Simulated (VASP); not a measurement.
VASP runs on MgTe (space group F-43m) share one base input (PBE GGA, plane waves, VASP's PBE PAW potentials (set 64)) and change the settings named in each case.

**POSCAR**
```
MgTe
1
    0.0000000000     3.2006500000     3.2006500000
    3.2006500000     0.0000000000     3.2006500000
    3.2006500000     3.2006500000     0.0000000000
Mg Te
1 1
Direct
  0.0000000000   0.0000000000   0.0000000000
  0.7500000000   0.7500000000   0.7500000000
```

### INCAR
```
! general
SYSTEM  = MgTe
PREC    = Accurate
ENCUT   = 300
LREAL   = .FALSE.
LASPH   = .TRUE.

! electronic loop
EDIFF   = 1E-6
NELM    = 100
ALGO    = Normal
LMAXMIX = 4

! smearing
ISMEAR  = 0
SIGMA   = 0.01

! functional
GGA     = PE

! ions
ISIF    = 2

! output
LWAVE   = .FALSE.
LCHARG  = .FALSE.
```

### KPOINTS
```
Automatic mesh
0
Gamma
6 6 6
0 0 0
```

POTCAR, in this order: Mg Te (PBE.64 set). Program: vasp_std.

| change | E(σ→0) (eV/atom) | pressure (GPa) | −TS (eV) |
|---|---|---|---|
| base run | -3.1914 | 1.88 | 0.0000 |
| EDIFF = 1E-09, ENCUT = 420, KPOINTS 9×9×9 Γ-centred mesh | -3.1926 | 1.88 | 0.0000 |
| EDIFF = 1E-04, ENCUT = 150, KPOINTS 2×2×2 Γ-centred mesh shifted by (0.5, 0.5, 0.5) | -3.1725 | 1.93 | 0.0000 |
| ENCUT = 180, GGA removed, KPOINTS 3×3×3 Γ-centred mesh, POTCAR Mg Te (LDA.64 set) | -3.5667 | -0.10 | 0.0000 |
| EDIFF = 1E-03, ENCUT = 180, GGA removed, SIGMA = 0.5, KPOINTS 1×1×1 Γ-centred mesh, POTCAR Mg Te (LDA.64 set) | 0.8079 | 18.50 | -0.0464 |
| KPOINTS 4×4×4 Γ-centred mesh shifted by (0.5, 0.5, 0.5) | -3.1922 | (withheld) | 0.0000 |
| EDIFF = 1E-04, ENCUT = 240 | -3.1904 | 1.91 | 0.0000 |
| AEXX = 0.2, AGGAC = 0.81, AGGAX = 0.72, ALDAC = 0.19, GGA = B3, HFRCUT = -1, ISYM = 3, LHFCALC = .TRUE., PRECFOCK = Fast, KPOINTS 3×3×3 Γ-centred mesh | -3.4102 | 2.70 | 0.0000 |
| AEXX = 0.25, HFSCREEN = 0.2, ISYM = 3, LHFCALC = .TRUE., PRECFOCK = Fast, KPOINTS 3×3×3 Γ-centred mesh | -3.7177 | 1.50 | 0.0000 |

Question: What belongs in the gaps?

Answer: 
- KPOINTS 4×4×4 Γ-centred mesh shifted by (0.5, 0.5, 0.5), pressure (GPa): 1.87

Energies of different potentials or functionals have different zeros. Unless said otherwise, spin-orbit coupling is left out, though it shifts the bands of the heavy elements here.

Left out are runs that ran out of time, are held back, or changed the cell or the kind of run, fixed moments of cells without a moment, rows past the twelfth, gaps on odd meshes, pressures of charged cells and columns that move by less than the noise.

The structure comes from a computed database's MgTe entry; how it stands against other phases isn't given here. The cell was not relaxed at this level, its lattice was scaled by up to 2.5 %.
